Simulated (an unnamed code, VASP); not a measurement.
**Cross-check of ZrTaTeSeS2 (2H-TaSeTe under 1T-ZrS2, AC) between VASP and the unnamed code**

Wanted: the spread between two codes on one cell, functional and k mesh. Of the first pair: The structure shown is the start of the unnamed-code relaxation below; VASP solves that cell, so the two are compared at the walk's first step.

Calculated with the unnamed code; plane waves, with VASP 6.6.1 beside it; PBE with D3(BJ).

## 1. The structure

The cell holds 6 atoms: 1 Te, 1 Ta, 1 Se, 2 S and 1 Zr. Cell: a = 3.701 Å, b = 3.701 Å, c = 50.808 Å, α = 90.0°, β = 90.0°, γ = 120.0°. Vacuum lies along c.

## 2. The unnamed code: relaxation, PBE with D3(BJ)

The unnamed code runs on its default PAW (the set named soft_2) files.

The two programs are compared at the cell with which this relaxation starts, whose forces are those of its first step.

input.yaml

```yaml
crystal:
  lattice:
    - [3.70113, 0.0, 0.0]
    - [-1.850565, 3.2052726027, 0.0]
    - [0.0, 0.0, 50.8082459839]
  atoms:
    - { symbol: Te, position: [0.3333333333, 0.6666666667, 0.4024937213] }
    - { symbol: Ta, position: [0.0, 0.0, 0.4416921963], spin: 1.0 }
    - { symbol: Se, position: [0.3333333333, 0.6666666667, 0.4754630156] }
    - { symbol: S, position: [0.3333333333, 0.6666666667, 0.5354926415] }
    - { symbol: Zr, position: [0.6666666667, 0.3333333333, 0.5664994601] }
    - { symbol: S, position: [0.0, 0.0, 0.5975062787] }
  periodic: [true, true, false]
magnetization:
  spin_polarized: true
kpoints:
  mp_grid: { grid: [12, 12, 1] }
hamiltonian:
  xc: pbe
  dispersion: d3bj
scf:
  occupations: { method: fermi_dirac, width: 0.05 }
  convergence: { dr2_threshold: 1.0e-09 }
relax:
  f_tol: 0.004
  max_steps: 90
  cell: {}
output:
  write_potential: true
  write_density: true
  volumetric_format: npy
```

Command:

```sh
$ dft run input.yaml --threads 4 --pin off --max-ram 12288MiB --backend cpu --events-out ev --progress --plain --runs-dir out
```

Numbers of over 12 decimals in the logs are rounded to 6 here.

The log of the run:

```text
Warning: relax.cell: scf.convergence.dr2_threshold = 1e-9 eV is looser than the 1.51385839623e-10 eV advised for a relaxation that steers and ends on the stress (1e-10 eV for each atom of the cell: 6, times the square of relax.cell.stress_2d_tol = 0.05 N/m over 19.9 Å (the atoms' height at the walk's start and 5 Å past either face), 2.512e-2 GPa, over a crystal's default 0.05). What an SCF threshold leaves in a stress goes as its square root, and in the free energy as the threshold itself, and one threshold admits the most on a small cell: [figures from the program's tests cut] Set scf.convergence.dr2_threshold to 1.51385839623e-10 eV or tighter. [rest of the remark cut]
Engine: dft, aarch64-unknown-linux-gnu
Pseudopotentials: kind: paw
Pseudopotential: Te, paw, valence charge 16, recommended cutoff 420 eV (normal), Te.paw
Pseudopotential: Ta, paw, valence charge 13, recommended cutoff 420 eV (normal), Ta.paw
Pseudopotential: Se, paw, valence charge 16, recommended cutoff 420 eV (normal), Se.paw
Pseudopotential: S, paw, valence charge 6, recommended cutoff 420 eV (normal), S.paw
Pseudopotential: Zr, paw, valence charge 12, recommended cutoff 420 eV (normal), Zr.paw
Functional definition: PBE
  parameter kappa = 0.804
  parameter beta = 0.066725
  exchange = pbe_x(kappa = kappa, mu = beta*pi^2/3)
  correlation = pbe_c(beta = beta)
Crystal: 6 atoms, lattice volume = 602.745 Å³
Basis set: ecut = 420 eV, 11809 PW (Γ), exchange–correlation on 50×50×720 points (8 copies of the dense FFT grid, shifted against one another)
Bands: 42, of which v1, the nominal top of the filled ones, is band 35 counted from 1 (34 counted from 0)
Symmetry: 6 space group operations
Space group: P3m1 (ITA 156), of the structure as read, at distance tolerance 8.4e-5 Å
Magnetic group: BNS 156.49 (UNI 1279), of the structure as read, at distance tolerance 8.4e-5 Å
k-points: 19 of 144 (time reversal used)
Non-local potential: Te, projectors of the file, l = 0: 2, l = 1: 2, l = 2: 2, l = 3: 2
Non-local potential: Ta, projectors of the file, l = 0: 3, l = 1: 2, l = 2: 2, l = 3: 1
Non-local potential: Se, projectors of the file, l = 0: 2, l = 1: 2, l = 2: 3, l = 3: 1
Non-local potential: S, projectors of the file, l = 0: 2, l = 1: 2, l = 2: 2
Non-local potential: Zr, projectors of the file, l = 0: 3, l = 1: 2, l = 2: 2, l = 3: 2
PAW form: soft (Blöchl's): semilocal exchange-correlation on the pseudo side does not see the compensation charge
PAW one-centre angular grid: Te, 590 points (default); XC on 64 Gauss nodes
PAW one-centre angular grid: Ta, 590 points (default); XC on 64 Gauss nodes
PAW one-centre angular grid: Se, 590 points (default); XC on 64 Gauss nodes
PAW one-centre angular grid: S, 110 points (default); XC on 64 Gauss nodes
PAW one-centre angular grid: Zr, 590 points (default); XC on 64 Gauss nodes
Initial density: superposition of atomic densities (neutral atoms: chi_scale 0, normalization atom)
Starting moments: Σ|m| = 1 μB on 1 of 6 sites
Initial wavefunctions: pseudopotential atomic-orbital guess
Functional: x = pbe(κ = 0.804, μ = 0.219515), c = pbe(β = 0.066725)
SCF iter   1: F=—  HF=-28378.033793 eV  |F-HF|=—  |Δ(HF+E_count)|=         —  Δρ=1.08e-2 (↑1.08e-2 ↓1.01e-2)  dr2=5.60e0  dr2_m=2.30e-2  M=0.706 μB ∫|m|=0.833 μB  β_m=0.30  ethr=3.10e-3  ⟨swp⟩=13.1  Hψ=9507  notcnv=0  defer=3
Mixer restart at iter 1: flushing history
preconditioner: auto → LDOS  [metal: Δε(μ)=0.036 eV  Ē_g=7.592 eV  σ=0.050 eV  W_gap=0.18  n_scr=30 (ndim 8)  ℏωp=8.7 eV  f_vac=0.725  D(μ)=2.47/eV (n_scr^D=12)]
spin=Collinear: LDOS preconditioning applied to the charge; magnetization (m = ρ↑ − ρ↓) channel mixes plain (no charge-response kernel on spin).
SCF iter   2: F=—  HF=-28377.155156 eV  |F-HF|=—  |Δ(HF+E_count)|=   8.79e-1  Δρ=6.71e-3 (↑6.71e-3 ↓6.21e-3)  dr2=1.74e0  dr2_m=1.17e-2  M=0.705 μB ∫|m|=0.824 μB  β_m=0.46  ethr=3.10e-3  ⟨swp⟩=3.0  Hψ=2736  notcnv=0  defer=47
SCF iter   3: F=—  HF=-28376.874157 eV  |F-HF|=—  |Δ(HF+E_count)|=   2.81e-1  Δρ=2.38e-3 (↑2.38e-3 ↓2.33e-3)  dr2=9.19e-2  dr2_m=2.14e-3  M=0.673 μB ∫|m|=0.767 μB  β_m=0.60  ethr=2.53e-3  ⟨swp⟩=3.2  Hψ=3165  notcnv=0  defer=47
SCF iter   4: F=—  HF=-28376.902286 eV  |F-HF|=—  |Δ(HF+E_count)|=         —  Δρ=1.11e-3 (↑1.11e-3 ↓9.55e-4)  dr2=4.35e-2  dr2_m=2.13e-3  M=0.587 μB ∫|m|=0.647 μB  β_m=0.60  ethr=1.33e-4  ⟨swp⟩=3.1  Hψ=3422  notcnv=0  defer=46
[...]
SCF iter   4: F=—  HF=-28377.563721 eV  |F-HF|=—  |Δ(HF+E_count)|=   2.85e-8  Δρ=4.60e-7 (↑4.60e-7 ↓4.59e-7)  dr2=1.97e-8  dr2_m=4.42e-11  M=-0.000 μB ∫|m|=0.000 μB  β_m=0.47  ethr=1.87e-11  ⟨swp⟩=3.0  Hψ=3357  notcnv=0
SCF iter   5: F=—  HF=-28377.563721 eV  |F-HF|=—  |Δ(HF+E_count)|=  9.97e-10  Δρ=2.26e-7 (↑2.26e-7 ↓2.24e-7)  dr2=5.76e-10  dr2_m=4.13e-11  M=-0.000 μB ∫|m|=0.000 μB  β_m=0.61  ethr=1.87e-11  ⟨swp⟩=3.0  Hψ=2439  notcnv=0
SCF iter   6: F=-28377.563721 eV  HF=-28377.563721 eV  |F-HF|=8.44e-10  |Δ(HF+E_count)|=   1.95e-9  Δρ=7.80e-8 (↑7.80e-8 ↓7.00e-8)  dr2=1.54e-10  dr2_m=1.45e-11  M=-0.000 μB ∫|m|=0.000 μB  ethr=1.00e-12  ⟨swp⟩=11.9  Hψ=12819  notcnv=0
the starting moments were not kept: the SCF closed with an absolute magnetisation of 1.0e-4 μB, where they sum to 1 μB in size (1 site). That is at most 0.1 of that sum.
SCF 7 converged in 6 iterations: F = -28377.563721 eV  dr2 = 1.54e-10
relax step   7: F+E_penalty+E_count = -28377.56372109 eV  Δ(F+E_penalty+E_count) = +1.074e-3 eV  max|allowed force component| = 2.144e-3 eV/Å  Δτ_max = 0.0000 Å  P = -0.014 N/m  Ω = 566.340 Å³  fix = [c, alpha, beta]  reactions: c -0.000 N/m  stress off target by 1.39e-2 N/m on what of the cell is left free  SCF on the basis re-selected at this cell (its energy is not comparable with the rows above)  (6 SCF iters)
basis re-selected at this cell: Δ(F+E_penalty+E_count) = +1.074e-3 eV, ΔP = -0.005 N/m vs the last step (what re-selecting the basis moved, of the pressure what is left beyond the Pulay correction that the steps carried, after the strain that the cell walked since its last selection, with what the two solves' SCF thresholds leave and, on support functions, any second-order correction that the steps lacked; it is no measure of the basis error at this ecutwfc). The dense FFT grid was sized anew with the basis: this SCF ran on 24×24×360 points, the steps before it on 25×25×360, so part of this shift can come from that change (see relax.cell in the input reference). [rest of the remark cut]
WARN: The output density's exchange-correlation potential varies sharply where the density is thin. Do not read a vacuum level from v_tot or v_xc, or from such a field of the output density. On a cell that repeats whose density bears no net charge and no dipole along the vacuum's axis use v_es (v_loc + v_h of the components); under efield.dipole_correction with no amplitude use v_es + v_field, which holds any externa [...]
SCF converged after 6 iterations
Magnetization: -0.0001 μB (34.5000 up, 34.5000 down)
Absolute magnetization: 0.0001 μB (∫|ρ↑−ρ↓|, with the PAW one-centre terms)
Spin contamination: 0.0000 ħ² per cell (⟨S²⟩ above its minimum at these occupations)
Per-site moments (μB) at R_I (Å): [(-2.2819432972184485e-6, 1.160376), (-4.642969447793343e-5, 1.072384), (-4.09607079423921e-6, 1.072384), (-1.1526629743464159e-7, 1.051713), (1.0253784095179567e-7, 1.051115), (4.167899738606946e-8, 1.051115)]
Free energy (F): -28377.563721 eV
Harris-Foulkes:  -28377.563721 eV  (|F-HF|=8.44e-10)
Internal energy: -28377.537758 eV  (E = F + TS)
E sigma→0 (E₀):  -28377.550740 eV
Entropy (-TS):   -0.025963 eV (-4.327 meV/atom)
Fermi energy:    -5.206070 eV
--- Per-component energies (eV) ---
  E_band       = -1976.143904
  E_kinetic    = 1213.541807
  E_local      = -346148.621109  (includes V_loc(G=0)·N_el)
  E_nonlocal   = -756.896546
  E_hartree    = 172426.895821
  E_xc         = -804.528285
  E_vxc        = -774.256915  (∫ρ·V_xc dr)
  E_paw        = -19124.374811  (= ΣΔE_a)
  E_vpaw       = -363.700639  (= ΣTr[D̂ρ^β])
  E_aug_tail   = -0.000597  (compensation charges beyond the density's cutoff)
  E_ewald      = 164818.474104
  E_disp       = -2.028141  (pairwise vdW)
  E_smearing   = -0.025963  (= −TS)
  E_closure    = -0.000000  (closes the sum)
  Σ components = -28377.563721   (vs F -28377.563721, Δ=0.00e0)
--- Forces (eV/Å), atoms counted from 1 ---
  atom   1  Te     0.00000000    -0.00000000     0.00121491
  atom   2  Ta     0.00000000    -0.00000000    -0.00214469
  atom   3  Se     0.00000000    -0.00000000     0.00124704
  atom   4  S      0.00000000     0.00000000     0.00106128
  atom   5  Zr     0.00000000     0.00000000    -0.00209440
  atom   6  S      0.00000000    -0.00000000     0.00071323
  max |Σ_I F_I| component: 2.63e-6 eV/Å
--- 2D stress c σ (N/m, compression-positive) ---
       -0.013917       0.000000      -0.000000
        0.000000      -0.013917      -0.000000
       -0.000000      -0.000000      -0.000000
  P = ½ c Tr σ = -0.0139 N/m
--- Band table (eV; the first three rows and the last of 38) ---
  k-point 0 ↑: bands = [... 31 lower, -6.0421, -5.7046, -5.7046, -4.4941, -4.3490, -4.3490, -3.4627, -2.2244, ... 3 higher]
  k-point 1 ↑: bands = [... 31 lower, -6.2560, -5.8830, -5.8133, -4.5665, -4.2816, -4.0893, -3.3968, -2.3608, ... 3 higher]
  k-point 2 ↑: bands = [... 31 lower, -6.6332, -6.1727, -6.0086, -4.8484, -4.3954, -3.5893, -3.1998, -2.7578, ... 3 higher]
  k-point 18 ↓: bands = [... 31 lower, -7.9118, -7.7756, -6.6798, -4.7281, -3.4824, -3.4657, -2.9030, -2.8987, ... 3 higher]
  the weakly bound empty levels are not read free of the cell's end (no_gap_told)
--- Relaxed structure (6 steps of the walk, 6 accepted, 1 SCFs on fresh bases) ---
  F+E_penalty+E_count = -28377.56372109 eV   max|allowed force component| = 2.144e-3 eV/Å   (the final SCF, on the basis selected at the relaxed cell)
  cell:  # Å, volume = 566.3398 Å³
    - [3.587618, 0.0, 0]
    - [-1.793809, 3.106968, 0]
    - [0, 0, 50.8082459839]
  atoms:
    - { symbol: Te, position: [0.333333, 0.666667, 0.403858] }
    - { symbol: Ta, position: [-1.2335811382928863e-17, -3.0839528462168923e-17, 0.441320] }
    - { symbol: Se, position: [0.333333, 0.666667, 0.472241] }
    - { symbol: S, position: [0.333333, 0.666667, 0.537999] }
    - { symbol: Zr, position: [0.666667, 0.333333, 0.567259] }
    - { symbol: S, position: [-1.2335811382928866e-17, -3.083952846216893e-17, 0.596470] }
```

Elapsed: 5.2 min, on 4 threads of Arm Neoverse V1, shared host; peak memory 1.5 GiB.

Reading the cycles: dr2 is the Hartree energy of the density residual (eV), the measure of convergence; HF is the Harris–Foulkes estimate of the energy, which meets the free energy F at convergence.

(Part 1 of 2 ends here.)

[Lines on the potential files, build, host, timing and source positions are cut from VASP's logs without a mark.]

[Logs are printed without paths, hosts, clocks, repeated set-up lines and the standing remarks that a program may print on its own settings, such as how far it seeks lower states.]

[Hosts, paths, dates, database ids (printed as entryN), source tags and the programs' standing remarks are cut or masked in the printed files.]

[VASP runs that did not converge can be left out without a line of their own.]
